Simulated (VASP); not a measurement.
A run of VASP 6.6.1 is set up as follows.

The input INCAR:

```
PREC     = Accurate       # precision mode
ENCUT    = 520            # plane-wave cutoff, eV
EDIFF    = 1E-6           # SCF threshold, eV
ISMEAR   = 0              # smearing method
SIGMA    = 0.1            # smearing width, eV
LREAL    = F              # projectors in reciprocal space
LASPH    = T              # aspherical terms in the spheres
NELM     = 60             # most SCF steps
ALGO     = Normal         # electronic algorithm
ISIF     = 2              # what is computed and relaxed
LWAVE    = F              # write WAVECAR
LCHARG   = F              # write CHGCAR
GGA      = PS             # functional
NBANDS   = 18             # bands
```

Contents of KPOINTS:

```
Automatic mesh
0
Gamma
  6 6 6
```

The input POSCAR:

```
CdAu
1.0
    3.0482047844      0.0000000000      0.0000000000
    0.0000000000      3.0482047844      0.0000000000
    0.0000000000      0.0000000000      3.0482047844
Cd Au
1 1
Direct
    0.0000000000      0.0000000000      0.0000000000
    0.5000000000      0.5000000000      0.5000000000
```

Potentials or basis: VASP PAW PBE potentials, release 64 (Cd, Au).

Launch:

```sh
$ cat potpaw_PBE.64/Cd/POTCAR potpaw_PBE.64/Au/POTCAR > POTCAR
$ mpirun -np 1 vasp_std > vasp.out
```

Q: What does it give for the pressure?

A: 62.2 GPa.

Caveat: the PAW data sets were made with another functional, which shifts forces and pressure a little.

Timing: the PBEsol single point behind this (2 atoms in its input) took 13 s (wall time) on one MPI rank of Intel Xeon 6975P-C. The host was shared with other jobs.
